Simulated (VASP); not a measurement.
All values below come from PBEsol GGA, VASP's PBE PAW potentials (set 64) (plane waves; VASP).

Input for VASP

**INCAR**
```
! general
SYSTEM  = InP
PREC    = Accurate
ENCUT   = 400
LREAL   = .FALSE.   ! projection in real space or not
LASPH   = .TRUE.

! electronic loop
EDIFF   = 1E-6   ! SCF stop (eV)
NELM    = 100
ALGO    = Normal   ! blocked Davidson
LMAXMIX = 4

! smearing
ISMEAR  = 0
SIGMA   = 0.05   ! width (eV)

! functional
GGA     = PS   ! PBEsol

! ions
ISIF    = 2

! output
LWAVE   = .TRUE.
LCHARG  = .FALSE.
LORBIT  = 11
```

**KPOINTS**
```
K-points
0
gamma
  4 5 5
0 0 0
```

File POSCAR:
```
InP
1.0
  5.6708897352   0.0000000000   0.0000000000
  0.0000000000   4.0434323993   0.0000000000
  0.0000000000   0.0000000000   4.2669646275
In P
2 2
Cart
  0.0296221670   0.0000000000   0.0000000000
  2.8650670346   2.0217161997   2.1334823138
  1.3881002668   0.0000000000   2.1334823138
  4.2235451344   2.0217161997   0.0000000000
```

File KPOINTS_OPT:
```
k-points along high-symmetry lines
15
Line-mode
Reciprocal
  0.000000   0.000000   0.000000 ! GAMMA
  0.500000   0.500000   0.000000 ! S

  0.000000   0.000000   0.000000 ! GAMMA
  0.000000   0.000000   0.500000 ! Z

  0.000000   0.000000   0.000000 ! GAMMA
  0.500000   0.000000   0.000000 ! X

  0.000000   0.000000   0.000000 ! GAMMA
  0.000000   0.500000   0.000000 ! Y

  0.000000   0.000000   0.000000 ! GAMMA
  0.500000   0.000000   0.500000 ! U

  0.000000   0.000000   0.000000 ! GAMMA
  0.000000   0.500000   0.500000 ! T

  0.500000   0.500000   0.000000 ! S
  0.500000   0.500000   0.500000 ! R

  0.000000   0.000000   0.500000 ! Z
  0.500000   0.500000   0.500000 ! R
```

POTCAR, in this order: In_d P (PBE.64 set). Program: vasp_std.

Output of the run:

### OSZICAR
```
       N       E                     dE             d eps       ncg     rms          rms(c)
DAV:   1     0.270557524967E+03    0.27056E+03   -0.14620E+04  1194   0.157E+03
DAV:   2     0.728716687282E+01   -0.26327E+03   -0.25878E+03  1212   0.386E+02
DAV:   3    -0.180868040662E+02   -0.25374E+02   -0.24976E+02  1484   0.140E+02
DAV:   4    -0.190145118127E+02   -0.92771E+00   -0.92638E+00  1456   0.287E+01
DAV:   5    -0.190645877058E+02   -0.50076E-01   -0.50073E-01  1860   0.560E+00    0.818E+00
DAV:   6    -0.182838105867E+02    0.78078E+00   -0.17171E+00  1620   0.203E+01    0.463E+00
DAV:   7    -0.182196981371E+02    0.64112E-01   -0.65495E-01  1884   0.581E+00    0.158E+00
DAV:   8    -0.182122073198E+02    0.74908E-02   -0.86458E-02  1784   0.374E+00    0.599E-01
DAV:   9    -0.182113094549E+02    0.89786E-03   -0.12829E-02  1662   0.191E+00    0.238E-01
DAV:  10    -0.182113310200E+02   -0.21565E-04   -0.10073E-03  1746   0.380E-01    0.130E-01
DAV:  11    -0.182113708943E+02   -0.39874E-04   -0.39175E-04  1868   0.194E-01    0.947E-02
DAV:  12    -0.182113682225E+02    0.26718E-05   -0.42505E-05  1310   0.431E-02    0.282E-02
DAV:  13    -0.182113706822E+02   -0.24597E-05   -0.81192E-06  1250   0.155E-02    0.520E-03
DAV:  14    -0.182113694469E+02    0.12353E-05   -0.38711E-06  1112   0.116E-02    0.787E-03
DAV:  15    -0.182113696023E+02   -0.15538E-06   -0.31643E-07   738   0.433E-03
   1 F= -.18211370E+02 E0= -.18211370E+02  d E =-.432485E-13
       N       E                     dE             ncg
       N       E                     dE             ncg
       N       E                     dE             ncg
       N       E                     dE             ncg
       N       E                     dE             ncg
```

### OUTCAR
```
------------------------ aborting loop because EDIFF is reached ----------------------------------------
  FORCE on cell =-STRESS in cart. coord.  units (eV):
  Direction    XX          YY          ZZ          XY          YZ          ZX
  --------------------------------------------------------------------------------------
  Total        2.0044875      2.8090947     -0.0304268      0.0000000      0.0000000      0.0000000
  in kB       32.8241506     45.9998620     -0.4982497      0.0000000      0.0000000      0.0000000
  external PRESSURE =      26.1085876 kB  Pullay stress =       0.0000000 kB
  volume of cell :       97.84
      direct lattice vectors                 reciprocal lattice vectors
     5.670889735  0.000000000  0.000000000     0.176339172  0.000000000  0.000000000
     0.000000000  4.043432399  0.000000000     0.000000000  0.247314633  0.000000000
     0.000000000  0.000000000  4.266964628     0.000000000  0.000000000  0.234358634
  FREE ENERGIE OF THE ION-ELECTRON SYSTEM (eV)
  ---------------------------------------------------
  free  energy   TOTEN  =       -18.2113696023 eV

  energy  without entropy=      -18.2113696023  energy(sigma->0) =      -18.21136960

 total charge

# of ion       s       p       d       tot
------------------------------------------
    1        0.831   0.803   9.905  11.539
    2        0.831   0.803   9.905  11.539
    3        1.026   1.496   0.000   2.521
    4        1.026   1.496   0.000   2.521
--------------------------------------------------
tot          3.713   4.597  19.810  28.120
```
(Selected blocks of OUTCAR.)

The compound is InP in the zinc blende structure. This is a bulk cell without vacuum, strained like a (110) film: x and y lie in the plane and z is its normal. The in-plane strain is nominally -3 % and -3 %, but against a reference cell that was slightly off cubic. Equal strains of cubic InP would keep the ratio of the x and y sides at √2, which this cell doesn't, so its strains against the cubic crystal differ somewhat from -3 % and from each other.
